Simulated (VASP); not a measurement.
OSZICAR of a VASP run on NaF (rock salt):

OSZICAR:
```
       N       E                     dE             d eps       ncg     rms          rms(c)
DAV:   1     0.125551508486E+03    0.12555E+03   -0.89442E+03  2262   0.170E+03
DAV:   2    -0.167935504517E+01   -0.12723E+03   -0.11703E+03  2445   0.392E+02
DAV:   3    -0.938403723973E+01   -0.77047E+01   -0.76749E+01  2559   0.971E+01
DAV:   4    -0.947109400427E+01   -0.87057E-01   -0.87038E-01  2481   0.110E+01
DAV:   5    -0.947206707163E+01   -0.97307E-03   -0.97306E-03  2544   0.118E+00    0.542E+00
DAV:   6    -0.858029268653E+01    0.89177E+00   -0.39133E+00  2710   0.186E+01    0.188E+00
DAV:   7    -0.856836332909E+01    0.11929E-01   -0.32210E-02  2265   0.264E+00    0.105E+00
DAV:   8    -0.856956490051E+01   -0.12016E-02   -0.30677E-02  2256   0.458E+00    0.127E-01
DAV:   9    -0.857051167890E+01   -0.94678E-03   -0.43588E-03  2529   0.712E-01    0.966E-02
DAV:  10    -0.857040792261E+01    0.10376E-03   -0.60800E-04  2343   0.331E-01    0.974E-03
DAV:  11    -0.857040595184E+01    0.19708E-05   -0.17449E-05  2571   0.961E-02    0.356E-03
DAV:  12    -0.857040619411E+01   -0.24226E-06   -0.14319E-06  2328   0.256E-02    0.153E-03
DAV:  13    -0.857040585005E+01    0.34406E-06   -0.27146E-07  2367   0.624E-03    0.327E-04
DAV:  14    -0.857040583248E+01    0.17571E-07   -0.13388E-08  1365   0.270E-03
   1 F= -.85704058E+01 E0= -.85704058E+01  d E =-.112236E-18
```

Which electronic solver shows in the log?

It is blocked Davidson (ALGO = Normal, or the opening steps of other solvers). The INCAR had ALGO = Normal.

Can the final energy be trusted as converged?

The run converged. It stopped with EDIFF = 1E-7, NELM = 100 (PBE GGA, plane waves, VASP's PBE PAW potentials (set 64)).

The compound is NaF in the rock salt structure. This cell was strained or had an atom moved on purpose.
